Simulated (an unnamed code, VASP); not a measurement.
# CuF in two plane-wave programs

Aim: how closely do two programs agree when they are given the same cell, functional and k mesh? The cell is generated by rule, not measured, and may not be a known phase. The cell is taken from a series of runs on this material, whose earlier steps may have relaxed, scaled, displaced or heated it; both programs get it as it stands.

Program: the unnamed code. Level of theory: plane waves, with VASP 6.6.1 beside it; single point at r2SCAN. Results are calculated unless marked as measured.

The structure was built from a prototype and need not be the compound's stable phase.

**1. The starting structure**

The structure is orthorhombic, space group Pmma (No. 51). The conventional cell has a = 5.477 Å, b = 2.738 Å, c = 2.738 Å, α = 90.00°, β = 90.00°, γ = 90.00°. Cu has 8 F at 2.33 to 2.42 Å nearest. Nearest to F lie 8 Cu at 2.33 to 2.42 Å. Farther neighbours and most contacts between anions are not listed.

Coordinates:

```xyz
4
Lattice="2.7385 0.0000 0.0000 0.0000 2.7385 0.0000 0.0000 0.0000 5.4769" Properties=species:S:1:pos:R:3 pbc="T T T"
Cu    0.0000    0.0000    0.0000
Cu    0.0000    0.0000    2.7385
F     1.3692    1.2892    1.3692
F     1.3692    1.4492    4.1077
```

**2. VASP: single point, r2SCAN**

With cell and atoms fixed, the geometry can't cause a difference; cores, projectors, grids and the points listed under the comparison can.

Lines of VASP's logs that name or quote its potential files are left out.

File INCAR:

```
SYSTEM = CuF
PREC = Accurate
ENCUT = 660
EDIFF = 1E-06
NELM = 120
ISMEAR = 1
SIGMA = 0.15
LREAL = .FALSE.
ALGO = Normal
METAGGA = R2SCAN
LASPH = .TRUE.
NBANDS = 24
LORBIT = 11
LWAVE = .FALSE.
LCHARG = .FALSE.
ISIF = 2
GGA_COMPAT = .FALSE.
LMIXTAU = .TRUE.
KPAR = 2
```

File POSCAR:

```
CuF
1.0
    2.7384665451      0.0000000000      0.0000000000
    0.0000000000      2.7384665451      0.0000000000
    0.0000000000      0.0000000000      5.4769330902
Cu F
2 2
Direct
    0.0000000000      0.0000000000      0.0000000000
    0.0000000000      0.0000000000      0.5000000000
    0.5000000000      0.4707865703      0.2500000000
    0.5000000000      0.5292134297      0.7500000000
```

File KPOINTS:

```
Automatic mesh
0
Gamma
14 14 8
0 0 0
```

The projector-augmented-wave data sets are Cu and F (PBE family, release 64).

Command:

```console
> mpirun -np 2 vasp_std
```

Numbers of over 12 decimals in the logs are rounded to 6 here.

What it wrote:

```text
[banner, memory and clock lines left out]
running    2 mpi-ranks, on    1 nodes
 distrk:  each k-point on    1 cores,    2 groups
 distr:  one band on    1 cores,    1 groups

 POSCAR found type information on POSCAR CuF
 POSCAR found :  2 types and       4 ions
|                                                                             |
|               ----> ADVICE to this user running VASP <----                  |
|                                                                             |
|     You enforced a specific xc type in the INCAR file but a different       |
|     [... a line on the potential file left out ...]
|     I HOPE YOU KNOW WHAT YOU ARE DOING!                                     |
|                                                                             |

 LDA part: xc-table for (None), standard interpolation
 POSCAR, INCAR and KPOINTS ok, starting setup
 FFT: planning ... GRIDC
 FFT: planning ... GRID_SOFT
 FFT: planning ... GRID
 WAVECAR not read
 entering main loop
       N       E                     dE             d eps       ncg     rms          rms(c)
DAV:   1     0.349234791834E+03    0.34923E+03   -0.21629E+04 16480   0.293E+03
DAV:   2     0.506426223253E+01   -0.34417E+03   -0.32508E+03 15744   0.493E+02
DAV:   3    -0.400160123431E+02   -0.45080E+02   -0.43478E+02 19672   0.196E+02
DAV:   4    -0.412168181121E+02   -0.12008E+01   -0.11979E+01 18296   0.334E+01
DAV:   5    -0.412317345597E+02   -0.14916E-01   -0.14915E-01 19920   0.332E+00    0.907E+00
DAV:   6    -0.352070402514E+02    0.60247E+01   -0.19112E+01 20472   0.901E+01    0.845E+00
DAV:   7    -0.304118375028E+02    0.47952E+01   -0.35600E+00 20448   0.514E+01    0.311E+00
DAV:   8    -0.313089664954E+02   -0.89713E+00   -0.12347E+00 20760   0.224E+01    0.795E-01
DAV:   9    -0.311673235320E+02    0.14164E+00   -0.30186E-01 17656   0.782E+00    0.104E+00
DAV:  10    -0.315068552560E+02   -0.33953E+00   -0.37739E-01 20272   0.960E+00    0.670E-01
DAV:  11    -0.315064285632E+02    0.42669E-03   -0.88349E-03 20672   0.107E+00    0.525E-01
DAV:  12    -0.315094441110E+02   -0.30155E-02   -0.86016E-03 21600   0.153E+00    0.241E-01
DAV:  13    -0.315088626178E+02    0.58149E-03   -0.19584E-03 22816   0.546E-01    0.160E-01
DAV:  14    -0.315087636338E+02    0.98984E-04   -0.20114E-04 21168   0.254E-01    0.120E-01
DAV:  15    -0.315086456369E+02    0.11800E-03   -0.10071E-03 20384   0.479E-01    0.351E-02
DAV:  16    -0.315086659542E+02   -0.20317E-04   -0.33829E-05 17432   0.778E-02    0.308E-02
DAV:  17    -0.315086610201E+02    0.49342E-05   -0.35019E-05 23528   0.944E-02    0.746E-03
DAV:  18    -0.315086589818E+02    0.20383E-05   -0.51190E-06 17160   0.325E-02    0.320E-03
DAV:  19    -0.315086592411E+02   -0.25933E-06   -0.10462E-06 10552   0.121E-02
   1 F= -.31508659E+02 E0= -.31514237E+02  d E =0.167343E-01
```

From OUTCAR (step 2):

```text
ion  position               nearest neighbor table
   1  0.000  0.000  0.000-   3 2.33   4 2.33   3 2.33   4 2.33   2 2.74   2 2.74
   2  0.000  0.000  0.500-   3 2.33   4 2.33   3 2.33   4 2.33   1 2.74   1 2.74
   3  0.500  0.471  0.250-   1 2.33   2 2.33   1 2.33   2 2.33
   4  0.500  0.529  0.750-   1 2.33   2 2.33   1 2.33   2 2.33

  LATTYP: Found a simple tetragonal cell.
 ALAT       =     2.7384665451
 C/A-ratio  =     2.0000000000

 Subroutine GETGRP returns: Found  8 space group operations
 (whereof  4 operations were pure point group operations)

The static configuration has the point symmetry C_2h.
 The point group associated with its full space group is D_2h.

 Found    320 irreducible k-points:

   k-points           NKPTS =    320   k-points in BZ     NKDIM =    320   number of bands    NBANDS=     24

   dimension x,y,z NGX =    24 NGY =   24 NGZ =   48
   dimension x,y,z NGXF=    48 NGYF=   48 NGZF=   96

   ENCUT  =  660.0 eV  48.51 Ry    6.96 a.u.   5.74  5.74 11.47*2*pi/ulx,y,z

   NELECT =      36.0000    total number of electrons

 k-points in reciprocal lattice and weights: Automatic mesh
   0.00000000  0.00000000  0.00000000       0.001
   0.07142857  0.00000000  0.00000000       0.001
   0.00000000  0.07142857  0.00000000       0.001
   0.14285714  0.00000000  0.00000000       0.001
   0.00000000  0.14285714  0.00000000       0.001
   0.21428571  0.00000000  0.00000000       0.001
   0.00000000  0.21428571  0.00000000       0.001
   0.28571429  0.00000000  0.00000000       0.001
   0.00000000  0.28571429  0.00000000       0.001
[...]
-0.42857143  0.50000000  0.50000000       0.001
   0.50000000  0.50000000  0.50000000       0.001

 average (electrostatic) potential at core
       1 -69.9288       2 -69.9288       3 -79.5248       4 -79.5248

 E-fermi :   4.8770

 k-point     1 :       0.0000    0.0000    0.0000
  band No.  band energies     occupation
    ...
     15       4.4787      2.00113
     16       4.5106      2.00298
     17       4.5307      2.00522
     18       4.6640      2.06206
     19       4.6881      2.07057
     20       9.6033      0.00000
     21      10.1778      0.00000
     22      20.8714      0.00000
     23      20.9188      0.00000
     24      22.1289      0.00000

 k-point     2 :       0.0714    0.0000    0.0000
  band No.  band energies     occupation
    ...
     15       4.4828      2.00128
     16       4.5108      2.00300
     17       4.5121      2.00311
     18       4.6168      2.03416
     19       4.6472      2.05243
     20       9.8293      0.00000
     21      10.1573      0.00000
     22      19.8867      0.00000
     23      20.9641      0.00000
     24      21.4856      0.00000

 k-point     3 :       0.0000    0.0714    0.0000
  band No.  band energies     occupation
    ...
     15       4.4806      2.00120
     16       4.5080      2.00277
     17       4.5168      2.00356
     18       4.5800      2.01706
     19       4.6687      2.06438
     20       9.8293      0.00000
     21      10.1586      0.00000
     22      19.8723      0.00000
     23      20.9262      0.00000
     24      21.4165      0.00000

  Total       -0.0004327      0.0278896      0.0086115      0.0000000      0.0000000      0.0000000
  in kB       -0.0168797      1.0879309      0.3359208      0.0000000      0.0000000      0.0000000
  external PRESSURE =       0.4689907 kB  Pullay stress =       0.0000000 kB

  energy-cutoff  :      660.00
  volume of cell :       41.07
      direct lattice vectors                 reciprocal lattice vectors
     2.738466545  0.000000000  0.000000000     0.365167872  0.000000000  0.000000000
     0.000000000  2.738466545  0.000000000     0.000000000  0.365167872  0.000000000
     0.000000000  0.000000000  5.476933090     0.000000000  0.000000000  0.182583936

 POSITION                                       TOTAL-FORCE (eV/Angst)
 -----------------------------------------------------------------------------------
      0.00000      0.00000      0.00000         0.000000      0.000000      0.000000
      0.00000      0.00000      2.73847         0.000000      0.000000      0.000000
      1.36923      1.28923      1.36923         0.000000     -0.091137      0.000000
      1.36923      1.44923      4.10770         0.000000      0.091137      0.000000
 -----------------------------------------------------------------------------------
    total drift:                                0.000000      0.000000     -0.000000

  FREE ENERGIE OF THE ION-ELECTRON SYSTEM (eV)
  ---------------------------------------------------
  free  energy   TOTEN  =       -31.5086592411 eV

  energy  without entropy=      -31.5253935826  energy(sigma->0) =      -31.51423735

 total charge
# of ion       s       p       d       tot
------------------------------------------
    1        0.199   0.151   9.452   9.802
    2        0.199   0.151   9.452   9.802
    3        1.749   4.318   0.000   6.067
    4        1.749   4.318   0.000   6.067
--------------------------------------------------
tot          3.895   8.939  18.904  31.738

[... 3 further parts left out ...]
```

This run has no spin polarisation, so a moment on Cu, if there is one, isn't seen. Oxides and halides of Cu are often magnetic insulators, and a metal at this level, without U or exact exchange, may be an artefact.

**3. The unnamed code: single point, r2SCAN**

The unnamed code runs on its default PAW (the set named soft_2) files.

The same cell, functional, mesh and smearing now go to the unnamed code, which takes its cutoff from its data sets.

File input.yaml:

```yaml
crystal:
  lattice:
    - [2.7384665451, 0.0, 0.0]
    - [0.0, 2.7384665451, 0.0]
    - [0.0, 0.0, 5.4769330902]
  atoms:
    - { symbol: Cu, position: [0.0, 0.0, 0.0] }
    - { symbol: Cu, position: [0.0, 0.0, 0.5] }
    - { symbol: F, position: [0.5, 0.4707865703, 0.25] }
    - { symbol: F, position: [0.5, 0.5292134297, 0.75] }
kpoints:
  mp_grid: { grid: [14, 14, 8] }
hamiltonian:
  xc: r2scan
scf:
  occupations: { method: methfessel_paxton, width: 0.15 }
output:
  forces: true
  stress: true
  eigenvalues: true
```

Command:

```console
> dft run input.yaml --threads 4 --pin off --max-ram 7168MiB --backend cpu --events-out ev --progress --plain --runs-dir out
```

What it wrote:

```text
Engine: dft, aarch64-unknown-linux-gnu
Pseudopotentials: kind: paw
Pseudopotential: Cu, paw, valence charge 19, recommended cutoff 500 eV (meta_gga), Cu.paw
Pseudopotential: F, paw, valence charge 7, recommended cutoff 500 eV (meta_gga), F.paw
Functional definition: r2SCAN
  parameter k0 = 0.174
  parameter k1 = 0.065
  parameter a1 = 4.9479
  exchange = r2scan_x(k0 = k0, k1 = k1, a1 = a1)
  correlation = r2scan_c
Crystal: 4 atoms, lattice volume = 41.073 Å³
Basis set: ecut = 500 eV, 983 PW (Γ), exchange–correlation on 80×80×160 points (64 copies of the dense FFT grid, shifted against one another)
Bands: 32, of which v1, the nominal top of the filled ones, is band 26 counted from 1 (25 counted from 0)
Symmetry: 8 space group operations
Space group: Pmma (ITA 51), of the structure as read, at distance tolerance 3.5e-5 Å
k-points: 320 of 1568
Non-local potential: Cu, projectors of the file, l = 0: 3, l = 1: 2, l = 2: 3, l = 3: 1
Non-local potential: F, projectors of the file, l = 0: 2, l = 1: 2, l = 2: 1
PAW form: soft (Blöchl's): semilocal exchange-correlation on the pseudo side does not see the compensation charge
PAW frozen core: Cu, regenerated for the run's functional (the file was generated under x = pbe(κ = 0.804, μ = 0.219515), c = pbe(β = 0.066725))
PAW frozen core: F, regenerated for the run's functional (the file was generated under x = pbe(κ = 0.804, μ = 0.219515), c = pbe(β = 0.066725))
PAW one-centre angular grid: Cu, 590 points (default); XC on 160 Gauss nodes
PAW one-centre angular grid: F, 302 points (default); XC on 160 Gauss nodes
Initial density: superposition of atomic densities (neutral atoms: chi_scale 0, normalization atom), corrected by the library's trained network
Initial wavefunctions: pseudopotential atomic-orbital guess
Functional: x = r2scan, c = r2scan; τ floored in thin density (d = 2e-4 eV/Å³)
SCF iter   1: F=—  HF=-14879.830564 eV  |F-HF|=—  |Δ(HF+E_count)|=         —  Δρ=4.43e-2  dr2=4.46e-1  dr2_τ=3.80e-2  ethr=1.77e-3  ⟨swp⟩=4.5  Hψ=34491  notcnv=0  defer=4
preconditioner: auto → Kerker (q_TF=auto, 2.838 Å⁻¹)  [metal: Δε(μ)=0.002 eV  Ē_g=13.829 eV  σ=0.150 eV  W_gap=0.01  n_scr=16 (ndim 8)  ℏωp=34.8 eV  f_vac=0.000  D(μ)=3.03/eV (n_scr^D=38)]
SCF iter   2: F=—  HF=-14879.804295 eV  |F-HF|=—  |Δ(HF+E_count)|=   2.63e-2  S|Δr|=    0.00e0  Δρ=1.31e-2  dr2=3.52e-2  dr2_τ=6.82e-3  ethr=8.58e-4  ⟨swp⟩=2.0  Hψ=17478  notcnv=0  defer=442
SCF iter   3: F=—  HF=-14879.779141 eV  |F-HF|=—  |Δ(HF+E_count)|=   2.52e-2  S|Δr|=    0.00e0  Δρ=1.27e-2  dr2=4.17e-2  dr2_τ=8.23e-4  ethr=6.77e-5  ⟨swp⟩=2.0  Hψ=19545  notcnv=0  defer=442
SCF iter   4: F=—  HF=-14879.771344 eV  |F-HF|=—  |Δ(HF+E_count)|=   7.80e-3  S|Δr|=    0.00e0  Δρ=3.89e-3  dr2=4.65e-3  dr2_τ=2.25e-4  ethr=6.77e-5  ⟨swp⟩=1.0  Hψ=12805  notcnv=0  defer=437
SCF iter   5: F=—  HF=-14879.770815 eV  |F-HF|=—  |Δ(HF+E_count)|=   5.29e-4  S|Δr|=    0.00e0  Δρ=1.12e-3  dr2=2.17e-4  dr2_τ=3.54e-5  ethr=8.94e-6  ⟨swp⟩=2.0  Hψ=13111  notcnv=0  defer=437
SCF iter   6: F=—  HF=-14879.771085 eV  |F-HF|=—  |Δ(HF+E_count)|=   2.70e-4  S|Δr|=    0.00e0  Δρ=4.05e-4  dr2=5.60e-5  dr2_τ=2.48e-6  ethr=4.17e-7  ⟨swp⟩=2.0  Hψ=13215  notcnv=0  defer=437
SCF iter   7: F=—  HF=-14879.771063 eV  |F-HF|=—  |Δ(HF+E_count)|=   2.19e-5  S|Δr|=    0.00e0  Δρ=8.08e-5  dr2=1.09e-6  dr2_τ=2.57e-7  ethr=1.08e-7  ⟨swp⟩=2.8  Hψ=16518  notcnv=0  defer=437
SCF iter   8: F=-14879.771063 eV  HF=-14879.771063 eV  |F-HF|=1.19e-8  |Δ(HF+E_count)|=   3.80e-7  S|Δr|=    0.00e0  Δρ=1.48e-5  dr2=5.38e-8  dr2_τ=4.83e-9  ethr=1.92e-10  ⟨swp⟩=7.0  Hψ=44686  notcnv=0
SCF 1 converged in 8 iterations: F = -14879.771063 eV  dr2 = 5.38e-8
  greatest PAW one-centre occupation: 1.001 electrons in one spin orbital (limit 2), on the Cu atom at site 1 (counted from 0), in its partial waves of l = 1
SCF converged after 8 iterations
Stability not checked: this state was not tested for a lower state beside it, because cold or Methfessel-Paxton smearing, or corrected tetrahedra, fill the levels in a way that the test cannot read (fill_not_monotonic; see scf.lower_state_search)
Free energy (F): -14879.771063 eV
Harris-Foulkes:  -14879.771063 eV  (|F-HF|=1.19e-8)
Internal energy: -14879.788659 eV  (E = F + TS)
E sigma→0 (E₀):  -14879.775462 eV
Entropy (-TS):   0.017596 eV (4.399 meV/atom)
Fermi energy:    11.316293 eV
--- Per-component energies (eV) ---
  E_band       = -897.907118
  E_kinetic    = 1017.301493
  E_local      = -9782.290625  (includes V_loc(G=0)·N_el)
  E_nonlocal   = 987.999370
  E_hartree    = 4259.456318
  E_xc         = -318.955337
  E_vxc        = -468.832622  (∫ρ·V_xc dr)
  E_paw        = -3806.392970  (= ΣΔE_a)
  E_vpaw       = -1203.539106  (= ΣTr[D̂ρ^β])
  E_aug_tail   = 0.002317  (compensation charges beyond the density's cutoff)
  E_vtau       = 32.548542  (kinetic-family band-sum trace: ∫τ·v_τ [+ j·A + Jᵃ·Aᵃ] dr)
  E_ewald      = -7236.244228
  E_core_change = -0.664999  (= ΣΔE_core)
  E_smearing   = 0.017596  (= −TS)
  E_closure    = 0.000000  (closes the sum)
  Σ components = -14879.771063   (vs F -14879.771063, Δ=0.00e0)
--- Forces (eV/Å), atoms counted from 1 ---
  atom   1  Cu    -0.00000000     0.00000000    -0.00000000
  atom   2  Cu    -0.00000000     0.00000000     0.00000000
  atom   3  F      0.00000000    -0.09536148     0.00000000
  atom   4  F      0.00000000     0.09536148     0.00000000
  max |Σ_I F_I| component: 1.26e-29 eV/Å
--- Stress (GPa, compression-positive) ---
        0.138993       0.000000       0.000000
        0.000000       0.270866       0.000000
        0.000000       0.000000       0.175689
  P = ⅓ Tr σ = 0.1952 GPa (1.952 kbar)
--- Band table (eV; the first three rows and the last of 320) ---
  k-point 0: bands = [... 22 lower, 10.9244, 10.9545, 10.9762, 11.1086, 11.1328, 16.0770, 16.6394, 27.3442, ... 2 higher]
  k-point 1: bands = [... 22 lower, 10.9296, 10.9440, 10.9754, 11.1056, 11.1244, 15.1218, 17.6992, 26.5019, ... 2 higher]
  k-point 2: bands = [... 22 lower, 10.9408, 10.9441, 10.9773, 11.1011, 11.1126, 14.0431, 19.0847, 25.0982, ... 2 higher]
  k-point 319: bands = [... 22 lower, 10.9338, 10.9338, 11.3314, 11.3314, 17.3353, 17.3353, 19.7699, 19.7699, ... 2 higher]
```

Elapsed: 11 s, on 4 threads of Arm Neoverse V1, shared host.

Reading the cycles: dr2 is the Hartree energy of the density residual (eV), the measure of convergence; HF is the Harris–Foulkes estimate of the energy, which meets the free energy F at convergence.

The run ends at a pressure of 0.20 GPa, with forces up to 0.095 eV/Å.

**4. Comparison**

Known differences besides the potentials themselves: VASP keeps PBE cores, the unnamed code makes them for the functional; the data sets differ in valence electrons: 52 a cell in the unnamed code, 36 in VASP; the data sets hold 52 valence electrons in the unnamed code (default PAW (the set named soft_2) files) and 36 in VASP; the cutoff is 500 eV in the unnamed code and 660 eV in VASP. Total energies have different zeros and are not compared.

Compared:

```
      quantity  unnamed  VASP  difference
pressure (GPa)    0.20  0.05       +0.15
```

Forces (eV/Å; atoms numbered as in POSCAR):

```
atom       unnamed x, y, z          VASP x, y, z
 Cu1   0.000, 0.000, 0.000   0.000, 0.000, 0.000
 Cu2   0.000, 0.000, 0.000   0.000, 0.000, 0.000
  F3  0.000, -0.095, 0.000  0.000, -0.091, 0.000
  F4   0.000, 0.095, 0.000   0.000, 0.091, 0.000
```

The forces differ by 1.7 meV/Å r.m.s., which is 4.6 % of the r.m.s. force of 0.04 eV/Å (both taken over all components).

**5. What came out**

```json
{
 "r.m.s. force difference (single point, r2SCAN)": "1.7 meV/Å"
}
```

In words: The r.m.s. force difference is 1.7 meV/Å (single point, r2SCAN), within the 12 meV/Å picked in this series as the mark of a large difference. How closely two codes agree says nothing of how well the functional describes the real material.

[Lines on the potential files, build, host, timing and source positions are cut from VASP's logs without a mark.]

[Logs are printed without paths, hosts, clocks, repeated set-up lines and the standing remarks that a program may print on its own settings, such as how far it seeks lower states.]

[Hosts, paths, dates, database ids (printed as entryN), source tags and the programs' standing remarks are cut or masked in the printed files.]
